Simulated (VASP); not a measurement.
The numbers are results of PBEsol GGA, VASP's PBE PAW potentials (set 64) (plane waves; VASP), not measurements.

A VASP calculation is set up with these files.

### POSCAR
```
PdTe
4.1549910
  0.9999998847   0.0000000000   0.0000000000
 -0.4999999424   0.8660254093   0.0000000000
  0.0000000000   0.0000000000   1.3545542933
Pd Te
2 2
Cartesian
  0.0000000000   0.0000000000   1.3545542933
  0.0000000000   0.0000000000   0.6772771466
 -0.0000005000   0.5773505616   0.3386385733
  0.5000004424   0.2886748478   1.0159157200
```

**KPOINTS**
```
k-points along high-symmetry lines
10
Line-mode
Reciprocal
  0.000000   0.000000   0.000000 ! GAMMA
  0.500000   0.000000   0.000000 ! M

  0.500000   0.000000   0.000000 ! M
  0.333333   0.333333   0.000000 ! K

  0.333333   0.333333   0.000000 ! K
  0.000000   0.000000   0.000000 ! GAMMA

  0.000000   0.000000   0.000000 ! GAMMA
  0.000000   0.000000   0.500000 ! A

  0.000000   0.000000   0.500000 ! A
  0.500000   0.000000   0.500000 ! L

  0.500000   0.000000   0.500000 ! L
  0.333333   0.333333   0.500000 ! H

  0.333333   0.333333   0.500000 ! H
  0.000000   0.000000   0.500000 ! A

  0.500000   0.000000   0.500000 ! L
  0.500000   0.000000   0.000000 ! M

  0.333333   0.333333   0.500000 ! H
  0.333333   0.333333   0.000000 ! K
```

INCAR:
```
! general
SYSTEM  = PdTe
PREC    = Accurate
ENCUT   = 400   ! plane-wave cut-off (eV)
LREAL   = .FALSE.   ! projection in real space or not
LASPH   = .TRUE.
ICHARG  = 11   ! fixed density

! electronic loop
EDIFF   = 1E-7   ! SCF stop (eV)
NELM    = 100
ALGO    = Normal
LMAXMIX = 4   ! l cut-off of mixed one-centre charges

! smearing
ISMEAR  = 0
SIGMA   = 0.05

! functional
GGA     = PS

! output
LWAVE   = .FALSE.
LCHARG  = .FALSE.
LORBIT  = 11   ! lm-projected
```

POTCAR, in this order: Pd Te (PBE.64 set). Program: vasp_std. Read from the step before: CHGCAR.

The run wrote:

OSZICAR:
```
       N       E                     dE             d eps       ncg     rms          rms(c)
DAV:   1     0.152817271334E+03    0.15282E+03   -0.12173E+04  3608   0.114E+03
DAV:   2    -0.132615197540E+02   -0.16608E+03   -0.15741E+03  4208   0.248E+02
DAV:   3    -0.202023997780E+02   -0.69409E+01   -0.67394E+01  4208   0.499E+01
DAV:   4    -0.203243249407E+02   -0.12193E+00   -0.12161E+00  4396   0.715E+00
DAV:   5    -0.203265436209E+02   -0.22187E-02   -0.22183E-02  4152   0.894E-01
DAV:   6    -0.203266268020E+02   -0.83181E-04   -0.83180E-04  4612   0.155E-01
DAV:   7    -0.203266294813E+02   -0.26793E-05   -0.26785E-05  4032   0.243E-02
DAV:   8    -0.203266296084E+02   -0.12708E-06   -0.12669E-06  3368   0.470E-03
DAV:   9    -0.203266296146E+02   -0.62346E-08   -0.63001E-08  2744   0.106E-03
   1 F= -.20326630E+02 E0= -.20325553E+02  d E =-.215293E-02
```

OUTCAR:
```
 val. band max:        9.3722259182   @ k =   0.5000   0.0000   0.3889

 cond. band min:       9.3795688963   @ k =   0.3889   0.0000   0.5000



 k-point     1 :       0.0000    0.0000    0.0000
  band No.  band energies     occupation
      1      -4.3910      2.00000
      2      -1.9417      2.00000
      3       2.5837      2.00000
      4       3.6507      2.00000
      5       3.6508      2.00000
      6       4.5910      2.00000
      7       5.4346      2.00000
      8       5.4346      2.00000
      9       5.9179      2.00000
     10       5.9179      2.00000
     11       7.0073      2.00000
     12       7.0073      2.00000
     13       8.0454      2.00000
     14       8.0454      2.00000
     15       8.9523      2.00000
     16       9.6829      0.00000
     17      10.9531      0.00000
     18      10.9531      0.00000
     19      11.3980      0.00000
     20      12.4829      0.00000

 k-point     2 :       0.0556    0.0000    0.0000
  band No.  band energies     occupation
      1      -4.3625      2.00000
      2      -1.9530      2.00000
      3       2.6227      2.00000
      4       3.6616      2.00000
      5       3.6797      2.00000
      6       4.5823      2.00000
      7       5.3914      2.00000
      8       5.4143      2.00000
      9       5.8727      2.00000
     10       5.9292      2.00000
     11       7.0005      2.00000
     12       7.0072      2.00000
     13       7.8610      2.00000
     14       8.0181      2.00000
     15       8.9335      2.00000
     16       9.7335      0.00000
     17      10.6019      0.00000
     18      10.9268      0.00000
     19      11.7899      0.00000
     20      12.7030      0.00000

 k-point     3 :       0.1111    0.0000    0.0000
  band No.  band energies     occupation
      1      -4.2780      2.00000
      2      -1.9860      2.00000
      3       2.7386      2.00000
      4       3.6928      2.00000
      5       3.7641      2.00000
      6       4.5484      2.00000
...
```

The density is held fixed in this step, so its total energy and stress have no physical meaning. The bands are those of a metal: the "val. band max" and "cond. band min" in OUTCAR are only the highest filled and lowest empty levels among the k-points on the path, not the edges of a gap. The occupations too are set by the path's k-points, not by a regular mesh. Unless said otherwise, spin-orbit coupling is left out, though it shifts the bands of the heavy elements here.

The structure was generated: PdTe was put into the NiAs type type (P6_3/mmc), which need not be its known phase. It was relaxed first, which changed the volume by -19 %.
